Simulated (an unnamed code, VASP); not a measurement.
**Cross-check of C179O ((5,5) C nanotube) between VASP and the unnamed code**

Aim: how closely do two programs agree when they are given the same cell, functional and k mesh? The cell is taken from a series of runs on this material, whose earlier steps may have relaxed, scaled, displaced or heated it; both programs get it as it stands.

Calculated with the unnamed code; plane waves, with VASP 6.6.1 beside it; PBE.

## 1. The structure

The cell holds 180 atoms: 179 C and 1 O. Cell: a = 13.580 Å, b = 13.543 Å, c = 22.192 Å, α = 90.0°, β = 90.0°, γ = 90.0°. Vacuum lies along a and b. The structure's axis is c.

## 2. The unnamed code: single point, PBE

The unnamed code runs on its default PAW (the set named soft_2) files.

A single point takes one fixed geometry, so differences don't come from the geometry; what else differs is listed under the comparison.

The input, input.yaml:

```yaml
crystal:
  lattice:
    - [13.58, 0.0, 0.0]
    - [0.0, 13.543, 0.0]
    - [0.0, 0.0, 22.191600525]
  atoms:
    - { symbol: C, position: [0.731233563, 0.603272238, -1.0e-10] }
    - { symbol: C, position: [0.75304852, 0.500075402, -1.0e-10] }
    - { symbol: C, position: [0.24695148, 0.499924598, 0.0555555559] }
    - { symbol: C, position: [0.268766437, 0.396727762, 0.0555555559] }
    - { symbol: C, position: [0.330722799, 0.688588109, 0.0555555559] }
    - { symbol: C, position: [0.421793399, 0.741394448, 0.0555555559] }
    - { symbol: C, position: [0.421772649, 0.258507556, 0.0555555559] }
    - { symbol: C, position: [0.526405849, 0.247529145, 0.0555555559] }
    - { symbol: C, position: [0.626614264, 0.71989074, 0.0555555559] }
    - { symbol: C, position: [0.704773123, 0.649279871, 0.0555555559] }
    - { symbol: C, position: [0.704702633, 0.350892778, 0.0555555559] }
    - { symbol: C, position: [0.747494885, 0.447258868, 0.0555555559] }
    - { symbol: C, position: [0.252505115, 0.552741132, -1.0e-10] }
    - { symbol: C, position: [0.295297367, 0.649107222, -1.0e-10] }
    - { symbol: C, position: [0.295226877, 0.350720129, -1.0e-10] }
    - { symbol: C, position: [0.373385736, 0.28010926, -1.0e-10] }
    - { symbol: C, position: [0.473594151, 0.752470855, -1.0e-10] }
    - { symbol: C, position: [0.578227351, 0.741492444, -1.0e-10] }
    - { symbol: C, position: [0.578206601, 0.258605552, -1.0e-10] }
    - { symbol: C, position: [0.669277201, 0.311411891, -1.0e-10] }
    - { symbol: C, position: [0.731233563, 0.603272238, 0.1111111109] }
    - { symbol: C, position: [0.75304852, 0.500075402, 0.1111111109] }
    - { symbol: C, position: [0.24695148, 0.499924598, 0.1666666669] }
    - { symbol: C, position: [0.268766437, 0.396727762, 0.1666666669] }
    - { symbol: C, position: [0.330722799, 0.688588109, 0.1666666669] }
    - { symbol: C, position: [0.421793399, 0.741394448, 0.1666666669] }
    - { symbol: C, position: [0.421772649, 0.258507556, 0.1666666669] }
    - { symbol: C, position: [0.526405849, 0.247529145, 0.1666666669] }
    - { symbol: C, position: [0.626614264, 0.71989074, 0.1666666669] }
    - { symbol: C, position: [0.704773123, 0.649279871, 0.1666666669] }
[... 144 atom lines left out ...]
    - { symbol: C, position: [0.295226877, 0.350720129, 0.8888888889] }
    - { symbol: C, position: [0.373385736, 0.28010926, 0.8888888889] }
    - { symbol: C, position: [0.473594151, 0.752470855, 0.8888888889] }
    - { symbol: C, position: [0.578227351, 0.741492444, 0.8888888889] }
    - { symbol: C, position: [0.578206601, 0.258605552, 0.8888888889] }
    - { symbol: C, position: [0.669277201, 0.311411891, 0.8888888889] }
kpoints:
  mp_grid: { grid: [1, 1, 4] }
scf:
  occupations: { method: fermi_dirac, width: 0.05 }
hamiltonian:
  xc: pbe
output:
  transmission:
    e_range: [-1.5, 1.5]
    de: 0.035
    kmesh: [1, 1]
    reduced_basis: true
    leads: [[160, 0]]
  dos: { projected: true, e_range: [-4, 3] }
  write_potential: true
  write_density: true
  volumetric_format: npy
  elf: true
```

Launch:

```console
$ dft run input.yaml --threads 16 --pin off --max-ram 61440MiB --backend cuda --events-out ev --progress --plain --runs-dir out
```

Numbers of over 12 decimals in the logs are rounded to 6 here.

Output:

```text
Engine: dft, aarch64-unknown-linux-gnu
Pseudopotentials: kind: paw
Pseudopotential: C, paw, valence charge 4, recommended cutoff 420 eV (normal), C.paw
Pseudopotential: O, paw, valence charge 6, recommended cutoff 420 eV (normal), O.paw
Functional definition: PBE
  parameter kappa = 0.804
  parameter beta = 0.066725
  exchange = pbe_x(kappa = kappa, mu = beta*pi^2/3)
  correlation = pbe_c(beta = beta)
[...]
Crystal: 180 atoms, lattice volume = 4081.345 Å³
Basis set: ecut = 420 eV, 79803 PW (Γ)
Bands: 541, of which v1, the nominal top of the filled ones, is band 361 counted from 1 (360 counted from 0)
Symmetry: 1 space group operations
Space group: P1 (ITA 1), of the structure as read, at distance tolerance 1.6e-4 Å
k-points: 3 of 4 (time reversal used)
Non-local potential: C, projectors of the file, l = 0: 2, l = 1: 2, l = 2: 1
Non-local potential: O, projectors of the file, l = 0: 2, l = 1: 2, l = 2: 1
PAW form: soft (Blöchl's): semilocal exchange-correlation on the pseudo side does not see the compensation charge
PAW one-centre angular grid: C, 110 points (default); XC on 64 Gauss nodes
PAW one-centre angular grid: O, 110 points (default); XC on 64 Gauss nodes
Initial density: superposition of atomic densities (neutral atoms: chi_scale 0, normalization atom), corrected by the library's trained network
Initial wavefunctions: pseudopotential atomic-orbital guess
[...]
Functional: x = pbe(κ = 0.804, μ = 0.219515), c = pbe(β = 0.066725)
SCF iter   1: F=—  HF=-45450.490227 eV  |F-HF|=—  |Δ(HF+E_count)|=         —  Δρ=3.50e-3  dr2=6.21e-1  ethr=1.77e-3  ⟨swp⟩=7.0  Hψ=7668  notcnv=0  defer=435
preconditioner: auto → LDOS  [insulator: Δε(μ)=0.255 eV  Ē_g=14.436 eV  σ=0.050 eV  W_gap=0.85  n_scr=610 (ndim 8)  ℏωp=15.6 eV  f_vac=0.575  D(μ)=3.23/eV (n_scr^D=2)  ε∞_Penn≈2.2  β→1.0]
SCF iter   2: F=—  HF=-45450.783524 eV  |F-HF|=—  |Δ(HF+E_count)|=   2.93e-1  Δρ=2.59e-3  dr2=9.55e-1  ethr=8.60e-5  ⟨swp⟩=2.0  Hψ=3020  notcnv=0  defer=472
SCF iter   3: F=—  HF=-45450.547818 eV  |F-HF|=—  |Δ(HF+E_count)|=   2.36e-1  Δρ=7.81e-4  dr2=8.24e-2  ethr=8.60e-5  ⟨swp⟩=2.0  Hψ=2302  notcnv=0  defer=472
SCF iter   4: F=—  HF=-45450.522803 eV  |F-HF|=—  |Δ(HF+E_count)|=   2.50e-2  Δρ=2.15e-4  dr2=3.33e-3  ethr=1.14e-5  ⟨swp⟩=2.0  Hψ=1909  notcnv=0  defer=472
SCF iter   5: F=—  HF=-45450.525459 eV  |F-HF|=—  |Δ(HF+E_count)|=   2.66e-3  Δρ=3.26e-5  dr2=4.72e-5  ethr=4.61e-7  ⟨swp⟩=2.0  Hψ=2238  notcnv=0  defer=472
SCF iter   6: F=—  HF=-45450.524417 eV  |F-HF|=—  |Δ(HF+E_count)|=   1.04e-3  Δρ=1.19e-5  dr2=6.70e-6  ethr=6.53e-9  ⟨swp⟩=2.0  Hψ=2708  notcnv=0  defer=472
SCF iter   7: F=—  HF=-45450.524418 eV  |F-HF|=—  |Δ(HF+E_count)|=   7.53e-7  Δρ=3.51e-6  dr2=6.36e-7  ethr=9.28e-10  ⟨swp⟩=2.0  Hψ=2239  notcnv=0  defer=472
SCF iter   8: F=-45450.524418 eV  HF=-45450.524418 eV  |F-HF|=2.62e-8  |Δ(HF+E_count)|=   1.47e-7  Δρ=1.04e-6  dr2=4.18e-8  ethr=1.39e-11  ⟨swp⟩=32.3  Hψ=13725  notcnv=0
SCF 1 converged in 8 iterations: F = -45450.524418 eV  dr2 = 4.18e-8
  greatest PAW one-centre occupation: 0.854 electrons in one spin orbital (limit 2), on the O atom at site 81 (counted from 0), in its partial waves of l = 0
transmission: 4 of 33 steps passed
transmission: 7 of 33 steps passed
[...]
transmission: 33 of 33 steps passed
[...]
SCF converged after 8 iterations
[...]
--- Transmission ---
  basis      : 1609 plane waves across, 33 finite elements along
  points     : 1, standing for a mesh of 1 x 1
  on the GPU : 1 of these points
  filling    : by the input's occupations and mesh, since the crystals that have channels conduct as metals do. If one of these is a semiconductor, that mesh has misplaced its level
  energies   : 86 from -1.500000 to 1.475000 eV about the Fermi level, 0.035000 eV apart; the leads are filled to 0.000000 eV, and channels, transmission and decay are at 0.005000 eV
  crystal 0  : C20, at the sites [160, 0], period 2.4657 Å, over 14.79 Å; its Hamiltonian steps by up to 21.1 meV
    offset         : up to 0.0000 Å between an atom of the period and one for which it stands
    filled         : 21.6 meV over the level at which it is neutral
    channels       : 2.000000e0 a spin
    conductance    : 7.9917e13 S/m² at 300 K; may be off by some 0.0 % by where its bands' edges are placed, 1.1 % from the distance to neutral
  junction   : crystal 0 to crystal 0, -0.09 to 19.64 Å
    transmission   : 1.557499e0 a spin
    conductance    : 6.0563e13 S/m² at 300 K (6.0588e13 on every other energy)
    error estimate : 0.0 % from the energy spacing and 0.0 % from band edges of the leads and from resonances (wavevectors taken as independent; lower de), 8.7 % from the steps of its leads' Hamiltonians or their offsets (lay more layers), 3.5 % from the distance to neutral
    resistance     : 3.9987e-3 Ω µm² beyond half of each lead's own
```

The job ended after 3 min (1 × NVIDIA GB200 with 16 threads of Arm Neoverse V2, shared host; peak memory 22 GiB).

The column dr2 measures how far the density is from self-consistency, as an energy; F and HF (Harris–Foulkes) agree once it is small.

## 3. VASP: single point, PBE

The same cell, functional, mesh and smearing now go to VASP, with its own data sets.

Lines of VASP's logs that name or quote its potential files are left out.

The input, INCAR:

```
SYSTEM = C179O
PREC = Accurate
ENCUT = 520
EDIFF = 1E-06
NELM = 120
ISMEAR = -1
SIGMA = 0.05
LREAL = Auto
ALGO = Normal
GGA = PE
NBANDS = 487
LORBIT = 11
LWAVE = .FALSE.
LCHARG = .FALSE.
ISIF = 2
LASPH = .TRUE.
GGA_COMPAT = .FALSE.
EFERMI = MIDGAP
```

The input, POSCAR:

```
C179O
1.0
   13.5800000000      0.0000000000      0.0000000000
    0.0000000000     13.5430000000      0.0000000000
    0.0000000000      0.0000000000     22.1916005250
C O
179 1
Direct
    0.7312335630      0.6032722380      0.9999999999
    0.7530485200      0.5000754020      0.9999999999
    0.2469514800      0.4999245980      0.0555555559
    0.2687664370      0.3967277620      0.0555555559
    0.3307227990      0.6885881090      0.0555555559
    0.4217933990      0.7413944480      0.0555555559
    0.4217726490      0.2585075560      0.0555555559
    0.5264058490      0.2475291450      0.0555555559
    0.6266142640      0.7198907400      0.0555555559
    0.7047731230      0.6492798710      0.0555555559
    0.7047026330      0.3508927780      0.0555555559
    0.7474948850      0.4472588680      0.0555555559
    0.2525051150      0.5527411320      0.9999999999
    0.2952973670      0.6491072220      0.9999999999
    0.2952268770      0.3507201290      0.9999999999
    0.3733857360      0.2801092600      0.9999999999
    0.4735941510      0.7524708550      0.9999999999
    0.5782273510      0.7414924440      0.9999999999
    0.5782066010      0.2586055520      0.9999999999
    0.6692772010      0.3114118910      0.9999999999
    0.7312335630      0.6032722380      0.1111111109
    0.7530485200      0.5000754020      0.1111111109
    0.2469514800      0.4999245980      0.1666666669
    0.2687664370      0.3967277620      0.1666666669
    0.3307227990      0.6885881090      0.1666666669
    0.4217933990      0.7413944480      0.1666666669
    0.4217726490      0.2585075560      0.1666666669
    0.5264058490      0.2475291450      0.1666666669
    0.6266142640      0.7198907400      0.1666666669
    0.7047731230      0.6492798710      0.1666666669
[... 144 atom lines left out ...]
    0.3733857360      0.2801092600      0.8888888889
    0.4735941510      0.7524708550      0.8888888889
    0.5782273510      0.7414924440      0.8888888889
    0.5782066010      0.2586055520      0.8888888889
    0.6692772010      0.3114118910      0.8888888889
    0.7722470441      0.5006302456      0.4443163684
```

The input, KPOINTS:

```
Automatic mesh
0
Gamma
1 1 4
0 0 0
```

Potentials, in the order of the species: C and O (PBE family, release 64).

Launch:

```console
$ export OMP_NUM_THREADS=3
$ mpirun -np 1 vasp_std
```

Output:

```text
[banner, memory and clock lines left out]
running    1 mpi-ranks, on    1 nodes
[...]
Offloading initialized ...    1 GPUs detected
[...]
LDA part: xc-table for (Slater+PW92), standard interpolation
 POSCAR, INCAR and KPOINTS ok, starting setup
[...]
entering main loop
       N       E                     dE             d eps       ncg     rms          rms(c)
DAV:   1     0.561771784579E+04    0.56177E+04   -0.31009E+05  3002   0.123E+03
DAV:   2    -0.865107984963E+03   -0.64828E+04   -0.62063E+04  4156   0.300E+02
DAV:   3    -0.170782643063E+04   -0.84272E+03   -0.83573E+03  3516   0.108E+02
DAV:   4    -0.173451052470E+04   -0.26684E+02   -0.26535E+02  3692   0.226E+01
[...]
DAV:  22    -0.162331050011E+04   -0.20601E-05   -0.24760E-07  2332   0.940E-04    0.656E-04
DAV:  23    -0.162331050158E+04   -0.14721E-05   -0.20436E-07  2036   0.615E-04    0.208E-04
DAV:  24    -0.162331050214E+04   -0.56156E-06   -0.49201E-08  2028   0.277E-04
   1 F= -.16233105E+04 E0= -.16232924E+04  d E =-.361403E-01
```

Parts of OUTCAR (step 3):

```text
  FREE ENERGIE OF THE ION-ELECTRON SYSTEM (eV)
  ---------------------------------------------------
  free  energy   TOTEN  =     -1623.3105021388 eV

  energy  without entropy=    -1623.2743618413  energy(sigma->0) =    -1623.29243199
```

## 4. Comparison

Known differences besides the potentials themselves: the cutoff is 420 eV in the unnamed code and 520 eV in VASP (PREC = Accurate, projectors in real space). Total energies have different zeros and are not compared.

The two programs side by side:

```
              quantity  unnamed  VASP  difference
gap on the k mesh (eV)   0.253  0.253       0.000
```

A gap on the mesh is an upper bound, since the band edges may lie between its points.

## 5. What came out

| Quantity | Value |
| --- | --- |
| difference in gap on the k mesh (single point, PBE) | -1.0e-5 eV |

The difference in gap on the k mesh is -1.0e-5 eV (single point, PBE), within the 0.08 eV picked in this series as the mark of a large difference. Such differences can come from data sets, numerical settings and the points named under the comparisons, not from the functional's error against experiment.

[Lines on the potential files, build, host, timing and source positions are cut from VASP's logs without a mark.]

[Logs are printed without paths, hosts, clocks, repeated set-up lines and the standing remarks that a program may print on its own settings, such as how far it seeks lower states.]

[Hosts, paths, dates, database ids (printed as entryN), source tags and the programs' standing remarks are cut or masked in the printed files.]

[VASP runs that did not converge can be left out without a line of their own.]
